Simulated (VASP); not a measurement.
Level of theory: PBE GGA, VASP's PBE PAW potentials (set 64) (plane waves; VASP).

VASP input:

File KPOINTS:
```
Automatic
0
Gamma
1 1 1
0 0 0
```

### INCAR
```
EDIFF  =  1E-5   # SCF stop (eV)
LMAXMIX  =  4   # l cut-off of mixed one-centre charges
GGA  =  PE   # PBE
EDIFFG  =  -0.03   # ionic stop
LWAVE  =  .FALSE.
ISIF  =  2   # forces and stress, cell fixed
LCHARG  =  .FALSE.
MAGMOM  =  63*0.0317
NELECT  =  250.0
SIGMA  =  0.05   # width (eV)
ISYM  =  0
ALGO  =  Fast
ENCUT  =  400
SYSTEM  =  Ga32Sb31
NELM  =  100
LORBIT  =  10
NSW  =  60
NELMIN  =  4
ISPIN  =  2   # spin-polarised
NUPDOWN  =  2
ISMEAR  =  0   # Gaussian
PREC  =  Normal
LREAL  =  Auto
IBRION  =  2
LASPH  =  .TRUE.
```

POSCAR:
```
Ga32Sb31
1.0
 12.4495035576   0.0000000000   0.0000000000
  0.0000000000  12.4495035576   0.0000000000
  0.0000000000   0.0000000000  12.4495035576
Ga Sb
32 31
Cart
  6.2247517788   0.0000000000   0.0000000000
  9.3371276682   3.1123758894   0.0000000000
  9.3371276682   0.0000000000   3.1123758894
  0.0000000000   0.0000000000   0.0000000000
  3.1123758894   3.1123758894   0.0000000000
  6.2247517788   6.2247517788   0.0000000000
  9.3371276682   9.3371276682   0.0000000000
  3.1123758894   0.0000000000   3.1123758894
  6.1999648172   3.0684291418   3.1559740509
  9.3418833786   6.2724333774   3.1529239225
  6.2247517788   0.0000000000   6.2247517788
  9.3826181542   3.1616261255   6.2044964365
  9.3371276682   0.0000000000   9.3371276682
  0.0000000000   6.2247517788   0.0000000000
  3.1123758894   9.3371276682   0.0000000000
  0.0000000000   3.1123758894   3.1123758894
  3.1123758894   6.2247517788   3.1123758894
  6.2247517788   9.3371276682   3.1123758894
  0.0000000000   0.0000000000   6.2247517788
  3.1123758894   3.1123758894   6.2247517788
  6.2371390348   6.2725454230   6.2416457551
  9.3371276682   9.3371276682   6.2247517788
  3.1123758894   0.0000000000   9.3371276682
  6.2247517788   3.1123758894   9.3371276682
  9.3371276682   6.2247517788   9.3371276682
  0.0000000000   9.3371276682   3.1123758894
  0.0000000000   6.2247517788   6.2247517788
  3.1123758894   9.3371276682   6.2247517788
  0.0000000000   3.1123758894   9.3371276682
  3.1123758894   6.2247517788   9.3371276682
  6.2247517788   9.3371276682   9.3371276682
  0.0000000000   9.3371276682   9.3371276682
  7.7809397235   1.5561879447   1.5561879447
 10.8933156129   4.6685638341   1.5561879447
 10.8933156129   1.5561879447   4.6685638341
  1.5561879447   1.5561879447   1.5561879447
  4.6685638341   4.6685638341   1.5561879447
  7.7809397235   7.7809397235   1.5561879447
 10.8933156129  10.8933156129   1.5561879447
  4.6685638341   1.5561879447   4.6685638341
 10.8933156129   7.7809397235   4.6685638341
  7.7809397235   1.5561879447   7.7809397235
 10.8933156129   4.6685638341   7.7809397235
 10.8933156129   1.5561879447  10.8933156129
  1.5561879447   7.7809397235   1.5561879447
  4.6685638341  10.8933156129   1.5561879447
  1.5561879447   4.6685638341   4.6685638341
  4.6685638341   7.7809397235   4.6685638341
  7.7809397235  10.8933156129   4.6685638341
  1.5561879447   1.5561879447   7.7809397235
  4.6685638341   4.6685638341   7.7809397235
  7.7809397235   7.7809397235   7.7809397235
 10.8933156129  10.8933156129   7.7809397235
  4.6685638341   1.5561879447  10.8933156129
  7.7809397235   4.6685638341  10.8933156129
 10.8933156129   7.7809397235  10.8933156129
  1.5561879447  10.8933156129   4.6685638341
  1.5561879447   7.7809397235   7.7809397235
  4.6685638341  10.8933156129   7.7809397235
  1.5561879447   4.6685638341  10.8933156129
  4.6685638341   7.7809397235  10.8933156129
  7.7809397235  10.8933156129  10.8933156129
  1.5561879447  10.8933156129  10.8933156129
```

POTCAR, in this order: Ga Sb (PBE.64 set). Program: vasp_gam.

Output

### OSZICAR
```
       N       E                     dE             d eps       ncg     rms          rms(c)
DAV:   1     0.159474611764E+04    0.15947E+04   -0.79738E+04   632   0.107E+03
DAV:   2    -0.235745228936E+02   -0.16183E+04   -0.15605E+04   794   0.192E+02
DAV:   3    -0.221860224309E+03   -0.19829E+03   -0.19048E+03   744   0.732E+01
DAV:   4    -0.229249831785E+03   -0.73896E+01   -0.73082E+01   744   0.144E+01
DAV:   5    -0.229409836504E+03   -0.16000E+00   -0.15939E+00   840   0.238E+00    0.197E+01
RMM:   6    -0.227846298782E+03    0.15635E+01   -0.14537E+00   633   0.194E+00    0.118E+01
RMM:   7    -0.227355251189E+03    0.49105E+00   -0.27070E+00   637   0.276E+00    0.139E+00
RMM:   8    -0.227352856493E+03    0.23947E-02   -0.26235E-01   632   0.108E+00    0.752E-01
RMM:   9    -0.227364425483E+03   -0.11569E-01   -0.57169E-02   636   0.511E-01    0.510E-01
RMM:  10    -0.227371154678E+03   -0.67292E-02   -0.22482E-02   659   0.302E-01    0.186E-01
RMM:  11    -0.227372073211E+03   -0.91853E-03   -0.67260E-03   637   0.158E-01    0.862E-02
RMM:  12    -0.227371974707E+03    0.98504E-04   -0.11184E-03   641   0.735E-02    0.599E-02
RMM:  13    -0.227372140542E+03   -0.16583E-03   -0.58971E-04   659   0.479E-02    0.197E-02
RMM:  14    -0.227372154674E+03   -0.14133E-04   -0.11639E-04   653   0.217E-02    0.837E-03
RMM:  15    -0.227372152517E+03    0.21574E-05   -0.29529E-05   429   0.100E-02
   1 F= -.22737215E+03 E0= -.22735299E+03  d E =-.227372E+03  mag=     2.0000
       N       E                     dE             d eps       ncg     rms          rms(c)
DAV:   1    -0.227439814786E+03   -0.67660E-01   -0.10558E+00   688   0.191E+00    0.452E-01
RMM:   2    -0.227446624932E+03   -0.68101E-02   -0.84852E-02   632   0.479E-01    0.137E-01
RMM:   3    -0.227447844093E+03   -0.12192E-02   -0.12736E-02   660   0.197E-01    0.574E-02
RMM:   4    -0.227448030846E+03   -0.18675E-03   -0.21409E-03   687   0.801E-02    0.447E-02
RMM:   5    -0.227448048735E+03   -0.17889E-04   -0.36607E-04   647   0.388E-02    0.158E-02
RMM:   6    -0.227448059829E+03   -0.11093E-04   -0.92116E-05   605   0.191E-02    0.904E-03
RMM:   7    -0.227448060262E+03   -0.43334E-06   -0.15721E-05   394   0.777E-03
   2 F= -.22744806E+03 E0= -.22742881E+03  d E =-.759077E-01  mag=     2.0000
       N       E                     dE             d eps       ncg     rms          rms(c)
DAV:   1    -0.227459202632E+03   -0.11143E-01   -0.10705E+00   672   0.192E+00    0.457E-01
RMM:   2    -0.227465968306E+03   -0.67657E-02   -0.84725E-02   632   0.482E-01    0.138E-01
RMM:   3    -0.227467149406E+03   -0.11811E-02   -0.12401E-02   655   0.198E-01    0.572E-02
RMM:   4    -0.227467339149E+03   -0.18974E-03   -0.21239E-03   686   0.810E-02    0.450E-02
RMM:   5    -0.227467359441E+03   -0.20292E-04   -0.38335E-04   650   0.399E-02    0.159E-02
RMM:   6    -0.227467370418E+03   -0.10977E-04   -0.87821E-05   597   0.191E-02    0.873E-03
RMM:   7    -0.227467370725E+03   -0.30692E-06   -0.15627E-05   391   0.795E-03
   3 F= -.22746737E+03 E0= -.22744815E+03  d E =-.952182E-01  mag=     2.0000
       N       E                     dE             d eps       ncg     rms          rms(c)
DAV:   1    -0.227468038996E+03   -0.66858E-03   -0.34110E-02   664   0.342E-01    0.805E-02
RMM:   2    -0.227468248928E+03   -0.20993E-03   -0.26585E-03   632   0.852E-02    0.245E-02
RMM:   3    -0.227468284525E+03   -0.35598E-04   -0.38162E-04   649   0.347E-02    0.100E-02
RMM:   4    -0.227468289728E+03   -0.52025E-05   -0.63157E-05   521   0.141E-02
   4 F= -.22746829E+03 E0= -.22744906E+03  d E =-.961372E-01  mag=     2.0000
       N       E                     dE             d eps       ncg     rms          rms(c)
DAV:   1    -0.227474291851E+03   -0.60073E-02   -0.72478E-02   672   0.526E-01    0.133E-01
RMM:   2    -0.227474584203E+03   -0.29235E-03   -0.47931E-03   632   0.119E-01    0.398E-02
RMM:   3    -0.227474639277E+03   -0.55074E-04   -0.73861E-04   639   0.501E-02    0.188E-02
RMM:   4    -0.227474650971E+03   -0.11694E-04   -0.14690E-04   684   0.216E-02    0.150E-02
RMM:   5    -0.227474652617E+03   -0.16460E-05   -0.24010E-05   404   0.101E-02
   5 F= -.22747465E+03 E0= -.22745542E+03  d E =-.636289E-02  mag=     2.0000
       N       E                     dE             d eps       ncg     rms          rms(c)
DAV:   1    -0.227476975153E+03   -0.23242E-02   -0.62578E-02   704   0.489E-01    0.124E-01
RMM:   2    -0.227477225439E+03   -0.25029E-03   -0.41664E-03   632   0.111E-01    0.371E-02
RMM:   3    -0.227477275124E+03   -0.49685E-04   -0.65369E-04   639   0.470E-02    0.178E-02
RMM:   4    -0.227477286054E+03   -0.10930E-04   -0.13190E-04   686   0.204E-02    0.140E-02
RMM:   5    -0.227477287753E+03   -0.16995E-05   -0.21003E-05   396   0.951E-03
   6 F= -.22747729E+03 E0= -.22745806E+03  d E =-.899803E-02  mag=     2.0000
       N       E                     dE             d eps       ncg     rms          rms(c)
DAV:   1    -0.227477433441E+03   -0.14739E-03   -0.68652E-03   736   0.162E-01    0.418E-02
RMM:   2    -0.227477461277E+03   -0.27836E-04   -0.46043E-04   632   0.367E-02    0.124E-02
RMM:   3    -0.227477467351E+03   -0.60746E-05   -0.72548E-05   596   0.158E-02    0.609E-03
RMM:   4    -0.227477468656E+03   -0.13043E-05   -0.13186E-05   378   0.696E-03
   7 F= -.22747747E+03 E0= -.22745825E+03  d E =-.917893E-02  mag=     2.0000
       N       E                     dE             d eps       ncg     rms          rms(c)
DAV:   1    -0.227478883881E+03   -0.14165E-02   -0.28833E-02   656   0.322E-01    0.668E-02
RMM:   2    -0.227479015803E+03   -0.13192E-03   -0.17375E-03   632   0.719E-02    0.211E-02
RMM:   3    -0.227479041932E+03   -0.26129E-04   -0.27702E-04   651   0.301E-02    0.104E-02
RMM:   4    -0.227479046682E+03   -0.47501E-05   -0.47059E-05   457   0.126E-02
   8 F= -.22747905E+03 E0= -.22745982E+03  d E =-.157803E-02  mag=     2.0000
       N       E                     dE             d eps       ncg     rms          rms(c)
DAV:   1    -0.227479470670E+03   -0.42874E-03   -0.28724E-02   688   0.322E-01    0.659E-02
RMM:   2    -0.227479603725E+03   -0.13305E-03   -0.17440E-03   632   0.722E-02    0.210E-02
RMM:   3    -0.227479631613E+03   -0.27887E-04   -0.28826E-04   654   0.307E-02    0.114E-02
RMM:   4    -0.227479636963E+03   -0.53500E-05   -0.51173E-05   458   0.130E-02
   9 F= -.22747964E+03 E0= -.22746040E+03  d E =-.216831E-02  mag=     2.0000
       N       E                     dE             d eps       ncg     rms          rms(c)
DAV:   1    -0.227480661852E+03   -0.10302E-02   -0.27726E-02   656   0.314E-01    0.586E-02
RMM:   2    -0.227480768638E+03   -0.10679E-03   -0.13164E-03   632   0.638E-02    0.200E-02
RMM:   3    -0.227480792344E+03   -0.23706E-04   -0.21823E-04   657   0.269E-02    0.109E-02
RMM:   4    -0.227480796369E+03   -0.40252E-05   -0.35321E-05   424   0.112E-02
  10 F= -.22748080E+03 E0= -.22746156E+03  d E =-.115941E-02  mag=     2.0000
```

**OUTCAR**
```
------------------------ aborting loop because EDIFF is reached ----------------------------------------
  FORCE on cell =-STRESS in cart. coord.  units (eV):
  Direction    XX          YY          ZZ          XY          YZ          ZX
  --------------------------------------------------------------------------------------
  Total        0.0791127      0.1021238     -0.0760179      0.0049815     -0.0583435      0.0661142
  in kB        0.0656902      0.0847972     -0.0631205      0.0041363     -0.0484447      0.0548970
  external PRESSURE =       0.0291223 kB  Pullay stress =       0.0000000 kB
  volume of cell :     1929.55
      direct lattice vectors                 reciprocal lattice vectors
    12.449503558  0.000000000  0.000000000     0.080324488  0.000000000  0.000000000
     0.000000000 12.449503558  0.000000000     0.000000000  0.080324488  0.000000000
     0.000000000  0.000000000 12.449503558     0.000000000  0.000000000  0.080324488
  FREE ENERGIE OF THE ION-ELECTRON SYSTEM (eV)
  ---------------------------------------------------
  free  energy   TOTEN  =      -227.4807963694 eV

  energy  without entropy=     -227.4423223992  energy(sigma->0) =     -227.46155938

 total charge

# of ion       s       p       d       tot
------------------------------------------
    1        1.107   1.055   0.082   2.243
    2        1.102   1.076   0.083   2.261
    3        1.102   1.077   0.083   2.262
    4        1.103   1.068   0.082   2.254
    5        1.107   1.054   0.081   2.243
    6        1.102   1.076   0.083   2.260
    7        1.107   1.054   0.081   2.243
    8        1.107   1.055   0.082   2.244
    9        1.161   0.896   0.062   2.119
   10        1.161   0.894   0.062   2.117
   11        1.102   1.077   0.083   2.262
   12        1.162   0.892   0.062   2.116
   13        1.107   1.055   0.082   2.243
   14        1.107   1.055   0.082   2.244
   15        1.103   1.068   0.082   2.254
   16        1.102   1.078   0.083   2.262
   17        1.102   1.077   0.083   2.262
   18        1.102   1.078   0.083   2.263
   19        1.107   1.055   0.082   2.243
   20        1.102   1.077   0.083   2.262
   21        1.161   0.896   0.062   2.118
   22        1.102   1.078   0.083   2.264
   23        1.103   1.068   0.082   2.254
   24        1.102   1.076   0.083   2.261
   25        1.102   1.077   0.083   2.262
   26        1.107   1.056   0.082   2.244
   27        1.102   1.079   0.083   2.264
   28        1.107   1.055   0.082   2.244
   29        1.107   1.055   0.082   2.244
   30        1.107   1.055   0.082   2.244
   31        1.107   1.056   0.082   2.244
   32        1.103   1.069   0.082   2.254
   33        1.132   1.316   0.023   2.471
   34        1.132   1.316   0.023   2.471
   35        1.133   1.315   0.023   2.471
   36        1.128   1.328   0.023   2.478
   37        1.132   1.316   0.023   2.471
   38        1.133   1.315   0.023   2.470
   39        1.128   1.328   0.023   2.478
   40        1.132   1.316   0.023   2.471
   41        1.132   1.316   0.023   2.471
   42        1.133   1.315   0.023   2.470
   43        1.133   1.316   0.023   2.471
   44        1.128   1.328   0.022   2.478
   45        1.128   1.328   0.023   2.478
   46        1.128   1.328   0.023   2.478
   47        1.135   1.326   0.022   2.483
   48        1.132   1.316   0.023   2.471
   49        1.135   1.326   0.022   2.483
   50        1.128   1.328   0.023   2.479
   51        1.132   1.316   0.023   2.471
   52        1.132   1.316   0.023   2.471
   53        1.128   1.328   0.023   2.479
   54        1.128   1.328   0.023   2.478
   55        1.135   1.326   0.022   2.484
   56        1.128   1.328   0.023   2.479
   57        1.145   1.301   0.021   2.466
   58        1.128   1.328   0.023   2.479
   59        1.128   1.328   0.023   2.478
   60        1.145   1.300   0.021   2.466
   61        1.128   1.328   0.023   2.479
   62        1.145   1.300   0.021   2.466
   63        1.134   1.327   0.022   2.483
--------------------------------------------------
tot         70.670  74.364   3.245 148.279

 magnetization (x)

# of ion       s       p       d       tot
------------------------------------------
    1        0.001   0.003   0.001   0.005
    2        0.025   0.009   0.002   0.036
    3        0.025   0.009   0.002   0.036
    4        0.018   0.005   0.001   0.024
    5        0.001   0.003   0.001   0.005
    6        0.025   0.010   0.002   0.036
    7        0.001   0.003   0.001   0.006
    8        0.001   0.003   0.001   0.005
    9        0.006   0.024   0.000   0.030
   10        0.005   0.023   0.000   0.029
   11        0.025   0.010   0.002   0.036
   12        0.005   0.022   0.001   0.028
   13        0.001   0.003   0.001   0.006
   14        0.001   0.003   0.001   0.006
   15        0.018   0.005   0.001   0.024
   16        0.025   0.010   0.002   0.036
   17        0.025   0.010   0.002   0.036
   18        0.025   0.010   0.002   0.036
...
```
(Selected blocks of OUTCAR.)

### CONTCAR
```
Ga32Sb31
   1.00000000000000
    12.4495035575999999    0.0000000000000000    0.0000000000000000
     0.0000000000000000   12.4495035575999999    0.0000000000000000
     0.0000000000000000    0.0000000000000000   12.4495035575999999
  Ga              Sb
    32    31
Direct
     0.4986439990176442    0.0007784912472708    0.0005909554228912
     0.7498221997060168    0.2505111790251849    0.9994644675152247
     0.7498847364082749    0.9991726523445730    0.2500280086562982
     0.0002676710308601    0.9995810178929929    0.9995371325002560
     0.2508444388530852    0.2486713095927301    0.0006402331554111
     0.4999760445363324    0.4995460304670498    0.9992684111332218
     0.7512963994216700    0.7494097545922407    0.0005931725852964
     0.2502854969526156    0.0004562531874017    0.2485022499620477
     0.4980129462245215    0.2475696050403491    0.2494514454250428
     0.7513294047816778    0.5021717100187409    0.2497943552186545
     0.5005335345565218    0.9991772014929826    0.5004716547951225
     0.7518532147845637    0.2502794818309325    0.5001595827859716
     0.7511608650563821    0.0010879472380665    0.7492505998416304
     0.9992018990081847    0.5012247379277847    0.0008275669854232
     0.2495387711538170    0.7502904455159545    0.9995705383301079
     0.0007888886332563    0.2503349659439445    0.2496288155241967
     0.2491288606264560    0.4996439419031263    0.2498927364366184
     0.5000466522168470    0.7511468298357250    0.2499312442844891
     0.9993817530892632    0.0007705788570209    0.5013692497359058
     0.2489226840002187    0.2504881634470449    0.5002478404807534
     0.4985723607728089    0.5026177933803201    0.5018158271760081
     0.7500032117687775    0.7515173065985077    0.5000600521701490
     0.2496205479870402    0.9995950397808376    0.7504519176069722
     0.5004705044742914    0.2498517369899948    0.7505879670720272
     0.7500508292070877    0.4999406011309687    0.7512531837024400
     0.9995009269931191    0.7494777099337057    0.2485607527024540
     0.0013428201144715    0.5001280544721080    0.5001708777299082
     0.2506937257760680    0.7494906483804820    0.5013084686598333
     0.9993751242644225    0.2484996872669369    0.7497075002480393
     0.2507245472169731    0.5012687736581780    0.7494246267210982
     0.4984900230920194    0.7494432480680350    0.7497750188957333
     0.0003437418872279    0.7504365494325461    0.7504699804247844
     0.6263115349790842    0.1259846110175620    0.1261331380209295
     0.8736887774141691    0.3743852620491821    0.1264478906822298
     0.8743819007467004    0.1260772399326765    0.3733490828927117
     0.1252087274688229    0.1249332813330922    0.1247573978369920
     0.3761789013533298    0.3758992567146855    0.1263837413448493
     0.6235470678575865    0.6241082681032276    0.1260588378537746
     0.8751136540614824    0.8747826094887817    0.1249021850491828
     0.3752020293025277    0.1251051361197735    0.3773472495718904
     0.8747263557324008    0.6247708890317817    0.3771163983202872
     0.6246586120656321    0.1266723412566756    0.6234432364195444
     0.8746755725030665    0.3767200245431120    0.6243751820427702
     0.8749139116131672    0.1250028199030741    0.8750076042171406
     0.1248186576897740    0.6250116483947920    0.1248962544515018
     0.3748432574040671    0.8752762052616321    0.1247841960575565
     0.1249971817835001    0.3749912529336871    0.3749226958982405
     0.3757945735429407    0.6244179290094497    0.3732875504511677
     0.6250042116745017    0.8751106036834152    0.3749874056134733
     0.1247864404724761    0.1248988277632377    0.6252027716723516
     0.3763104878297356    0.3738872151574456    0.6241140136632914
     0.6269215437788302    0.6247585165095736    0.6246460566072273
     0.8752637578930786    0.8755497296848033    0.6253674118176589
     0.3750288274195827    0.1249568600928305    0.8750773262652317
     0.6249765528492442    0.3748780611169160    0.8750095237262793
     0.8752399760989685    0.6251348962538473    0.8753397897166652
     0.1249089955838531    0.8749930904229724    0.3750986868660777
     0.1255114632501140    0.6253317109524636    0.6253313453395856
     0.3749631314517083    0.8747944119284510    0.6252145056548820
     0.1250009339713535    0.3750477066411855    0.8751031196960750
     0.3749176721722486    0.6249355974120111    0.8749756125279299
     0.6250313187294846    0.8751296632735445    0.8749986395596846
     0.1250051476940594    0.8749698875203850    0.8750037162788009
```

The cell is charged, with a uniform compensating background. The supercell is sampled at Γ alone, which is coarse: total energies, pressure and levels can be off, energies of defects by several tenths of an eV.

The cell is a supercell with a defect, built from GaSb (zinc blende): vac_Sb, charge +1. Its total moment was held at 2 μB (a triplet) by NUPDOWN, so the energy and geometry are those of this spin state, which need not be the ground state: with an even number of electrons, a singlet is possible too.
